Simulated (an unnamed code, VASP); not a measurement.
# Cross-check of TiTeSe between VASP and the unnamed code, part 2 of 2

Aim: how closely do two programs agree when they are given the same cell, functional and k mesh? The cell is taken from a series of runs on this material, whose earlier steps may have relaxed, scaled, displaced or heated it; both programs get it as it stands.

VASP 6.6.1 and the unnamed code.

So far: The structure; VASP: zone-centre phonons, PBEsol.

## (3) the unnamed code: zone-centre phonons, PBEsol

Level of this step: the unnamed code beside VASP: Kohn-Sham DFT, plane waves, PBEsol (unnamed code).

The unnamed code runs on its PAW soft_1 files.

The same cell, functional, mesh and smearing now go to the unnamed code, which takes its cutoff from its data sets.

Contents of input.yaml:

```yaml
crystal:
  lattice:
    - [3.5343278311, 0.0, 0.0]
    - [-1.7671639156, 3.060817687, 0.0]
    - [0.0, 0.0, 30.0]
  atoms:
    - { symbol: Ti, position: [0.0, 0.0, 0.3368857041] }
    - { symbol: Se, position: [0.3333333333, 0.6666666667, 0.385139791] }
    - { symbol: Te, position: [0.6666666667, 0.3333333333, 0.2746411716] }
  periodic: [true, true, false]
kpoints:
  mp_grid: { grid: [15, 15, 1] }
hamiltonian:
  xc: pbesol
  pseudopotentials: { kind: paw, paw: { folder: soft_1 }, xc_functional: pbe }
scf:
  occupations: { method: methfessel_paxton, width: 0.2 }
output:
  eigenvalues: true
phonons:
  method: dfpt
```

The run is started by

```sh
dft run input.yaml --threads 4 --pin off --max-ram 16384MiB --backend cpu --events-out ev --progress --plain --runs-dir out
```

Numbers of over 12 decimals in the logs are rounded to 6 here.

The log of the run:

```text
Engine: dft, aarch64-unknown-linux-gnu
Pseudopotentials: kind: paw
Pseudopotential: Ti, paw, valence charge 12, recommended cutoff 420 eV (normal), soft_1/Ti.paw
Pseudopotential: Se, paw, valence charge 16, recommended cutoff 420 eV (normal), soft_1/Se.paw
Pseudopotential: Te, paw, valence charge 16, recommended cutoff 420 eV (normal), soft_1/Te.paw
Functional definition: PBEsol
  exchange = pbesol_x
  correlation = pbesol_c
Crystal: 3 atoms, lattice volume = 324.538 Å³
Basis set: ecut = 420 eV, 6299 PW (Γ), exchange–correlation on 48×48×432 points (8 copies of the dense FFT grid, shifted against one another)
Bands: 27, of which v1, the nominal top of the filled ones, is band 22 counted from 1 (21 counted from 0)
Symmetry: 6 space group operations
k-points: 64 of 225 (irreducible under 2 space group operations, time reversal used)
Non-local potential: Ti, projectors of the file, l = 0: 3, l = 1: 2, l = 2: 3, l = 3: 1
Non-local potential: Se, projectors of the file, l = 0: 2, l = 1: 2, l = 2: 3, l = 3: 1
Non-local potential: Te, projectors of the file, l = 0: 2, l = 1: 2, l = 2: 2, l = 3: 1
PAW form: soft (Blöchl's): semilocal exchange-correlation on the pseudo side does not see the compensation charge
PAW frozen core: Ti, regenerated for the run's functional, and the local potential with it (the file was generated under x = pbe(κ = 0.804, μ = 0.219515), c = pbe(β = 0.066725))
PAW frozen core: Se, regenerated for the run's functional, and the local potential with it (the file was generated under x = pbe(κ = 0.804, μ = 0.219515), c = pbe(β = 0.066725))
PAW frozen core: Te, regenerated for the run's functional, and the local potential with it (the file was generated under x = pbe(κ = 0.804, μ = 0.219515), c = pbe(β = 0.066725))
PAW one-centre angular grid: Ti, 590 points (default); XC on 64 Gauss nodes
PAW one-centre angular grid: Se, 590 points (default); XC on 64 Gauss nodes
PAW one-centre angular grid: Te, 590 points (default); XC on 64 Gauss nodes
Initial density: superposition of atomic densities (neutral atoms: chi_scale 0, normalization atom)
Initial wavefunctions: pseudopotential atomic-orbital guess
Functional: x = pbesol(κ = 0.804, μ = 0.123457), c = pbesol(β = 0.046)
SCF iter   1: F=—  HF=-14802.976956 eV  |F-HF|=—  |Δ(HF+E_count)|=         —  Δρ=1.62e-2  dr2=2.58e0  ethr=3.10e-3  ⟨swp⟩=13.6  Hψ=11832  notcnv=0
preconditioner: auto → LDOS  [insulator: Δε(μ)=0.138 eV  Ē_g=7.139 eV  σ=0.200 eV  W_gap=0.52  n_scr=18 (ndim 8)  ℏωp=8.2 eV  f_vac=0.751  D(μ)=1.24/eV (n_scr^D=6)  ε∞_Penn≈2.3  β→1.0]
SCF iter   2: F=—  HF=-14803.557315 eV  |F-HF|=—  |Δ(HF+E_count)|=   5.80e-1  S|Δr|=    0.00e0  Δρ=1.72e-2  dr2=8.89e0  ethr=3.10e-3  ⟨swp⟩=5.2  Hψ=5159  notcnv=0  defer=1  recentre
SCF iter   3: F=—  HF=-14802.469943 eV  |F-HF|=—  |Δ(HF+E_count)|=    1.09e0  S|Δr|=    0.00e0  Δρ=4.88e-3  dr2=2.76e-1  ethr=3.10e-3  ⟨swp⟩=4.7  Hψ=4428  notcnv=0  defer=1
SCF iter   4: F=—  HF=-14802.437397 eV  |F-HF|=—  |Δ(HF+E_count)|=   3.25e-2  S|Δr|=    0.00e0  Δρ=1.95e-3  dr2=2.47e-2  ethr=6.28e-4  ⟨swp⟩=2.6  Hψ=3086  notcnv=0  defer=1
SCF iter   5: F=—  HF=-14802.433851 eV  |F-HF|=—  |Δ(HF+E_count)|=   3.55e-3  S|Δr|=    0.00e0  Δρ=5.02e-4  dr2=1.53e-3  ethr=5.61e-5  ⟨swp⟩=2.9  Hψ=2617  notcnv=0  defer=1
SCF iter   6: F=—  HF=-14802.433820 eV  |F-HF|=—  |Δ(HF+E_count)|=   3.04e-5  S|Δr|=    0.00e0  Δρ=1.24e-4  dr2=6.75e-5  ethr=3.48e-6  ⟨swp⟩=2.8  Hψ=2804  notcnv=0  defer=1
SCF iter   7: F=—  HF=-14802.433834 eV  |F-HF|=—  |Δ(HF+E_count)|=   1.34e-5  S|Δr|=    0.00e0  Δρ=2.32e-5  dr2=1.73e-6  ethr=1.53e-7  ⟨swp⟩=3.6  Hψ=3871  notcnv=0  defer=1
SCF iter   8: F=—  HF=-14802.433890 eV  |F-HF|=—  |Δ(HF+E_count)|=   5.62e-5  S|Δr|=    0.00e0  Δρ=5.89e-6  dr2=2.02e-7  ethr=3.94e-9  ⟨swp⟩=3.3  Hψ=3683  notcnv=0  defer=1
SCF iter   9: F=—  HF=-14802.433890 eV  |F-HF|=—  |Δ(HF+E_count)|=   4.22e-7  S|Δr|=    0.00e0  Δρ=1.27e-6  dr2=6.35e-9  ethr=4.59e-10  ⟨swp⟩=3.5  Hψ=3579  notcnv=0  defer=1
SCF iter  10: F=—  HF=-14802.433890 eV  |F-HF|=—  |Δ(HF+E_count)|=   4.54e-8  S|Δr|=    0.00e0  Δρ=3.68e-7  dr2=6.48e-10  ethr=1.44e-11  ⟨swp⟩=3.9  Hψ=4007  notcnv=0  defer=1
SCF iter  11: F=—  HF=-14802.433890 eV  |F-HF|=—  |Δ(HF+E_count)|=   5.48e-9  S|Δr|=    0.00e0  Δρ=8.29e-8  dr2=3.92e-11  ethr=1.47e-12  ⟨swp⟩=3.2  Hψ=3441  notcnv=0  defer=1
SCF iter  12: F=—  HF=-14802.433890 eV  |F-HF|=—  |Δ(HF+E_count)|=   1.19e-9  S|Δr|=    0.00e0  Δρ=3.22e-8  dr2=2.60e-11  ethr=1.00e-12  ⟨swp⟩=14.6  Hψ=12537  notcnv=0
SCF iter  13: F=-14802.433890 eV  HF=-14802.433890 eV  |F-HF|=5.82e-11  |Δ(HF+E_count)|=  1.75e-10  S|Δr|=    0.00e0  Δρ=1.00e-8  dr2=7.48e-13  ethr=1.00e-12  ⟨swp⟩=7.2  Hψ=8924  notcnv=0
SCF 1 converged in 13 iterations: F = -14802.433890 eV  dr2 = 7.48e-13
  greatest PAW one-centre occupation: 1.000 electrons in one spin orbital (limit 2), on the Se atom at site 1 (counted from 0), in its partial waves of l = 2
DFPT response loops at Γ: preconditioner auto → none (partly filled bands, converged f_vac=0.759); β = 0.50; Broyden in place of MSR1
SCF converged after 13 iterations
Stability not checked: this state was not tested for a lower state beside it, because cold or Methfessel-Paxton smearing, or corrected tetrahedra, fill the levels in a way that the test cannot read (fill_not_monotonic; see scf.lower_state_search)
Free energy (F): -14802.433890 eV
Harris-Foulkes:  -14802.433890 eV  (|F-HF|=5.82e-11)
Internal energy: -14802.434911 eV  (E = F + TS)
E sigma→0 (E₀):  -14802.434146 eV
Entropy (-TS):   0.001020 eV (0.340 meV/atom)
Fermi energy:    -4.849360 eV
Step filling:    the computed levels leave a gap of 0.0000 eV = 0.0 smearing widths at the electron count; against every level under it full and every level over it empty, smearing changes F+E_penalty+E_count by +0.799 meV and its σ→0 estimate by +0.544 meV
--- Per-component energies (eV) ---
  E_band       = -1451.006210
  E_kinetic    = 564.852690
  E_local      = -98574.738922  (includes V_loc(G=0)·N_el)
  E_nonlocal   = -222.520702
  E_hartree    = 48939.112397
  E_xc         = -322.107133
  E_vxc        = -338.182275  (∫ρ·V_xc dr)
  E_paw        = -7696.996018  (= ΣΔE_a)
  E_vpaw       = -758.641411  (= ΣTr[D̂ρ^β])
  E_aug_tail   = -0.000364  (compensation charges beyond the density's cutoff)
  E_ewald      = 42508.440492
  E_core_change = 1.522648  (= ΣΔE_core)
  E_smearing   = 0.001020  (= −TS)
  E_closure    = -0.000000  (closes the sum)
  Σ components = -14802.433890   (vs F -14802.433890, Δ=0.00e0)
--- Band table (eV; the first three rows and the last of 64) ---
  k-point 0: bands = [... 18 lower, -6.9620, -6.8775, -4.4235, -4.4235, -4.1639, -3.6133, -3.6133, -1.1704, ... 1 higher]
  k-point 1: bands = [... 18 lower, -6.9560, -6.5912, -4.7227, -4.5825, -4.2623, -3.5678, -3.4930, -1.5261, ... 1 higher]
  k-point 2: bands = [... 18 lower, -6.9466, -6.3901, -5.5550, -4.8774, -4.3567, -3.5165, -3.3195, -2.0999, ... 1 higher]
  k-point 63: bands = [... 18 lower, -7.8805, -7.7422, -7.1066, -6.6759, -4.1883, -3.6841, -3.2353, -2.5279, ... 1 higher]
--- Phonons (Γ-DFPT): 6 representative perturbations + reference, on 64 of 225 k-points (Σ response iterations 29) ---
  k mesh reduced under 2 symmetry operations, with k and −k counted as one. Each operation leaves every solved perturbation unchanged. A smaller set is not used because it would not reduce the number of displacements times k-points to solve
  ASR residual: 3.039e-5 → 0.000e0 eV/Å²; symmetrization residual: 1.877e-5 eV/Å²
  ASR residual per site (eV/Å²): 2.79e-5 1.52e-5 3.04e-5
  Γ frequencies (cm⁻¹): 0.00 0.00 0.00 105.37 105.37 162.05 210.14 210.14 323.53
  non-analytic LO–TO correction: not included (Born effective charges unavailable; polar crystals: no LO–TO splitting at Γ)
```

It took 1.8 min on 4 threads of Arm Neoverse V2, shared host; peak memory 2.1 GiB.

In the SCF lines HF is the Harris–Foulkes energy and dr2 the Hartree energy of the density residual, in eV; the loop may stop once dr2 is under the threshold and the program's other checks hold. Hψ counts applications of the Hamiltonian.

## (4) Comparison

Known differences besides the potentials themselves: the unnamed code cuts the interaction across the vacuum, VASP repeats the sheet without a dipole correction; the data sets hold 44 valence electrons in the unnamed code (on its PAW soft_1 files) and 24 in VASP; the cutoff is 420 eV in the unnamed code and 500 eV in VASP; the unnamed code makes its cores anew for this functional, VASP keeps those of its PBE data sets. Total energies have different zeros and are not compared.

Compared:

```
                  quantity  unnamed  VASP  difference
optical mode 1 to 2 (cm⁻¹)   105.4  105.6     -0.18 %
     optical mode 3 (cm⁻¹)   162.1  162.2     -0.12 %
optical mode 4 to 5 (cm⁻¹)   210.1  211.3     -0.53 %
     optical mode 6 (cm⁻¹)   323.5  324.4     -0.26 %
```

Modes are paired by rising frequency, not by their patterns, so a pair may set unlike modes beside each other; they are those without the splitting of longitudinal modes. Where the cell holds vacuum, a pressure given here is an average over it and none of the material.

## (5) What came out

```yaml
r_m_s_difference_of_the_optical_zone_centre_modes_each_program_s_sorted_by_frequency_zone_centre_phonons_pbesol: 0.74 cm⁻¹
difference_in_optical_mode_4_to_5_zone_centre_phonons_pbesol: -0.5 %
```

**Reading.** The r.m.s. difference of the optical zone-centre modes, each program's sorted by frequency is 0.74 cm⁻¹ (zone-centre phonons, PBEsol). The data sets hold unlike numbers of valence electrons (44 in the unnamed code and 24 in VASP), so part of the differences may come from the potentials. Among the rows given in per cent, the largest difference of the zone-centre phonons, PBEsol pair is in optical mode 4 to 5, -0.5 %. Such differences can come from data sets, numerical settings and the points named under the comparisons, not from the functional's error against experiment.

[Lines on the potential files, build, host, timing and source positions are cut from VASP's logs without a mark.]

[Logs are printed without paths, hosts, clocks, repeated set-up lines and the standing remarks that a program may print on its own settings, such as how far it seeks lower states.]

[Hosts, paths, dates, database ids (printed as entryN), source tags and the programs' standing remarks are cut or masked in the printed files.]

[VASP runs that did not converge can be left out without a line of their own.]
